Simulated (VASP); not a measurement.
```xyz
4
Lattice="3.8678 0.0000 0.0000 0.0000 3.8678 0.0000 0.0000 0.0000 5.0526" Properties=species:S:1:pos:R:3 pbc="T T T"
Sn     1.9339     3.8928     3.8896
Sn     3.8678     1.9339     1.1630
O      1.9339     1.9339     5.0526
O      0.0000     0.0000     0.0000
```

All values below come from PBE GGA, VASP's PBE PAW potentials (set 64) (plane waves; VASP). Run with 600 eV cut-off, 6×6×4 Γ-centred mesh, Gaussian smearing of 0.050 eV, potentials Sn_d O.

Without a dispersion term in the relaxation, distances and binding between the weakly bound layers, chains or molecules are unreliable, and so is what depends on them.

Q: Give the force on each atom (eV/Å).

A: 
| atom | Fx | Fy | Fz |
|---|---|---|---|
| Sn1 | 0.000 | -0.101 | -0.004 |
| Sn2 | 0.000 | 0.024 | 0.000 |
| O3 | 0.000 | 0.054 | 0.005 |
| O4 | 0.000 | 0.024 | -0.001 |

Q: Give the stress tensor in GPa (positive for a compressed cell).

A: 
```
-0.04   0.00   0.00
 0.00  -0.01   0.27
 0.00   0.27  -0.06
```
The pressure is its mean diagonal, -0.04 GPa.

The compound is SnO in the litharge structure. This cell was strained or had an atom moved on purpose.
